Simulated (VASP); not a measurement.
Level of theory: PBEsol GGA, VASP's PBE PAW potentials (set 64) (plane waves; VASP).

Input for VASP

### POSCAR
```
Cs
5.2169150
 -0.5783077135   0.5754305607   0.5783077135
  0.5725534079  -0.5754305607   0.5725534079
  0.5783077135   0.5754305607  -0.5783077135
Cs
1
Cartesian
  0.0000000000   0.0000000000   0.0000000000
```

**KPOINTS**
```
Automatic mesh
0
Gamma
8 8 8
0 0 0
```

### INCAR
```
SYSTEM = Cs
PREC = Accurate
ENCUT = 480
EDIFF = 1E-7
NELM = 100
ALGO = Normal
LREAL = .FALSE.
LASPH = .TRUE.
ISMEAR = 1
SIGMA = 0.1
GGA = PS
LMAXMIX = 4
LWAVE = .FALSE.
LCHARG = .FALSE.
ISIF = 2
```

POTCAR, in this order: Cs_sv (PBE.64 set). Program: vasp_std.

Output of the run:

**OSZICAR**
```
       N       E                     dE             d eps       ncg     rms          rms(c)
DAV:   1     0.518619436821E+02    0.51862E+02   -0.28991E+03  1520   0.740E+02
DAV:   2     0.341024642541E+01   -0.48452E+02   -0.47824E+02  2024   0.120E+02
DAV:   3    -0.882902715571E+00   -0.42931E+01   -0.42917E+01  1560   0.444E+01
DAV:   4    -0.936208373448E+00   -0.53306E-01   -0.53301E-01  2768   0.607E+00
DAV:   5    -0.936266198446E+00   -0.57825E-04   -0.57825E-04  1960   0.120E-01    0.130E-01
DAV:   6    -0.935946524747E+00    0.31967E-03   -0.12455E-03  2768   0.206E-01    0.898E-02
DAV:   7    -0.936124738669E+00   -0.17821E-03   -0.31172E-03  2080   0.348E-01    0.336E-02
DAV:   8    -0.936183355224E+00   -0.58617E-04   -0.98811E-05  2168   0.857E-02    0.532E-03
DAV:   9    -0.936184722912E+00   -0.13677E-05   -0.28264E-06  2624   0.108E-02    0.289E-03
DAV:  10    -0.936184318139E+00    0.40477E-06   -0.67376E-07  2296   0.517E-03    0.407E-04
DAV:  11    -0.936184364656E+00   -0.46517E-07   -0.14583E-08  1608   0.892E-04
   1 F= -.93618436E+00 E0= -.93521281E+00  d E =-.291465E-02
```

OUTCAR:
```
------------------------ aborting loop because EDIFF is reached ----------------------------------------
  FORCE on cell =-STRESS in cart. coord.  units (eV):
  Direction    XX          YY          ZZ          XY          YZ          ZX
  --------------------------------------------------------------------------------------
  Total        0.0020277      0.0019910      0.0020277     -0.0000000      0.0000000      0.0011572
  in kB        0.0300217      0.0294797      0.0300217     -0.0000000      0.0000000      0.0171342
  external PRESSURE =       0.0298410 kB  Pullay stress =       0.0000000 kB
  volume of cell :      108.21
      direct lattice vectors                 reciprocal lattice vectors
    -3.016982185  3.001972323  3.016982185     0.000832807  0.166557165  0.166561329
     2.986962462 -3.001972323  2.986962462     0.167394136  0.000000000  0.167394136
     3.016982185  3.001972323 -3.016982185     0.166561329  0.166557165  0.000832807
 POSITION                                       TOTAL-FORCE (eV/Angst)
 -----------------------------------------------------------------------------------
      0.00000      0.00000      0.00000        -0.000000      0.000000      0.000000
 -----------------------------------------------------------------------------------
    total drift:                               -0.000000     -0.000000     -0.000000
  FREE ENERGIE OF THE ION-ELECTRON SYSTEM (eV)
  ---------------------------------------------------
  free  energy   TOTEN  =        -0.9361843647 eV

  energy  without entropy=       -0.9332697145  energy(sigma->0) =       -0.93521281
```
(Selected blocks of OUTCAR.)

OUTCAR:
```
 val. band max:        0.5321923554   @ k =   0.5000   0.0000   0.3750

 cond. band min:       0.5400942761   @ k =   0.5000   0.0000   0.1250


 Fermi energy:         0.5353835055

 k-point     1 :       0.0000    0.0000    0.0000
  band No.  band energies     occupation
      1     -23.2851      2.00000
      2      -9.9960      2.00000
      3      -9.9944      2.00000
      4      -9.9929      2.00000
      5      -1.2214      2.00000
      6       3.0369      0.00000
      7       3.0581      0.00000
      8       3.0824      0.00000

 k-point     2 :       0.1250   -0.0000   -0.0000
  band No.  band energies     occupation
      1     -23.2838      2.00000
      2     -10.0204      2.00000
      3     -10.0029      2.00000
      4      -9.9943      2.00000
      5      -1.0388      2.00000
      6       2.8619      0.00000
      7       2.8775      0.00000
      8       3.2451      0.00000

 k-point     3 :       0.2500   -0.0000   -0.0000
  band No.  band energies     occupation
      1     -23.2806      2.00000
      2     -10.0816      2.00000
      3     -10.0227      2.00000
      4      -9.9946      2.00000
      5      -0.5370      2.00000
      6       2.2774     -0.00000
      7       2.5251     -0.00000
      8       3.7868      0.00000

 k-point     4 :       0.3750    0.0000    0.0000
  band No.  band energies     occupation
      1     -23.2774      2.00000
      2     -10.1409      2.00000
      3     -10.0423      2.00000
      4      -9.9948      2.00000
      5       0.1267      2.00000
      6       1.7370     -0.00000
      7       2.2594     -0.00000
      8       3.9163      0.00000

 k-point     5 :       0.5000   -0.0000   -0.0000
  band No.  band energies     occupation
      1     -23.2761      2.00000
      2     -10.1648      2.00000
      3     -10.0504      2.00000
      4      -9.9949      2.00000
      5       0.5317      1.06242
      6       1.4675     -0.00000
      7       2.1640     -0.00000
...
```

Unless said otherwise, spin-orbit coupling is left out, though it shifts the bands of the heavy elements here.

The compound is Cs in the bcc structure. This cell was sheared on purpose (xz strain of -0.005). The 8 × 8 × 8 mesh is too coarse for the shear response of this soft metal: the ZX stress comes out far too small and shouldn't be used for an elastic constant without converging k-mesh and smearing together.
